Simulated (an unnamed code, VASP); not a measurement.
**One calculation of TeMoS, two programs**

```
Mo S Te
1.0
     3.32720    0.00000    0.00000
    -1.66360    2.88144    0.00000
     0.00000    0.00000   32.00000
Mo S Te
1 1 1
Cartesian
  0.0000 0.0000 16.1440
  0.0000 1.9210 17.6228
  0.0000 1.9210 14.2332
```

The cell was built by a generator and needn't be a form met in nature.

Alike in both runs: functional PBE; dispersion D3(BJ); k mesh 9 × 9 × 1; occupations gaussian, width 0.02 eV; no spin polarisation.

The unnamed code relaxed the structure, and its values are those at the end. VASP's run is a single point on that final structure, the one shown.

|  | VASP | unnamed code |
| --- | --- | --- |
| version | VASP 6.6.1 | unnamed code |
| potentials or method | VASP PAW PBE potentials, release 64 (Mo_sv, S, Te) | scalar-relativistic, plane waves, PAW |
| plane-wave cutoff (eV) | 520 | 420 |
| valence electrons in the cell | 26 | 36 |

|  | VASP | unnamed code | unnamed code less VASP |
| --- | --- | --- | --- |
| gap on the k mesh at the Fermi level (eV) | 1.20 | 1.19 | -0.010 |
| least direct gap on the mesh (eV) | 1.51 | 1.51 | -0.001 |
| rms of the force components (eV/Å) | 0.007 | 0.000 | -0.0070 |

The functional is the same, so the differences come from potentials, cutoffs and numerics. The two sets of potentials don't hold the same shells in valence.

Caveats: spin-orbit coupling is left out, which moves the levels of the heavy elements. A hybrid or GW would open this gap; PBE tends to underestimate it.
